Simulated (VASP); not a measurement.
Given:

```
CELL_PARAMETERS angstrom
      0.00000     2.75910     2.75910
      2.75910     0.00000     2.75910
      2.75910     2.75910     0.00000
ATOMIC_POSITIONS crystal
  Ce 0.98731 0.01269 0.03081
  O  0.25000 0.25000 0.25000
  O  0.75000 0.75000 0.75000
```

These are PBE GGA, VASP's PBE PAW potentials (set 64) (plane waves; VASP) values and carry that method's errors. Run with 520 eV cut-off, 5×5×5 Γ-centred mesh, Gaussian smearing of 0.050 eV, potentials Ce O.

### Question
The ions are relaxed. Which structure does the run end with?

### Answer

```
CELL_PARAMETERS angstrom
      0.00000     2.75910     2.75910
      2.75910     0.00000     2.75910
      2.75910     2.75910     0.00000
ATOMIC_POSITIONS crystal
  Ce 0.99566 0.00434 0.01055
  O  0.24582 0.25417 0.26014
  O  0.74583 0.75418 0.76012
```
Space group Fm-3m (225), at a tolerance of 0.03 Å.

### Question
How much energy does the relaxation gain?

### Answer
The energy (σ→0) changes by -14.8 meV/atom, in 7 ionic steps.

The compound is CeO2 in the fluorite structure. In the starting cell atoms are displaced from their ideal sites. This run relaxes the ions in a fixed cell. Symmetry was kept, so distortions that lower it aren't found. The run is not spin-polarised, so no magnetic state was tried.
